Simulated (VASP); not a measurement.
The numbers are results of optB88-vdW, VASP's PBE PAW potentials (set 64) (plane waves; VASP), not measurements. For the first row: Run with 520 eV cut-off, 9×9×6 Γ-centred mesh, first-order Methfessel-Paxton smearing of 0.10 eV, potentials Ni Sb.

```
system            energy (eV/atom)
----------------  ----------------
NiSb (NiAs type)           -2.6484
Ni (fcc)                   -2.6634
Sb (a7)                    -2.1599
```

The references are the elements' solids at the same level; no temperature or zero-point terms are added.  Spin-orbit coupling is left out; its effect largely cancels between the compound and solid Sb.

Question: What is the formation energy per atom of NiSb?

Answer: The references average (2×(-2.6634) + 2×(-2.1599))/4 = -2.4116 eV, so the formation energy is -2.6484 − (-2.4116) = -0.237 eV/atom.
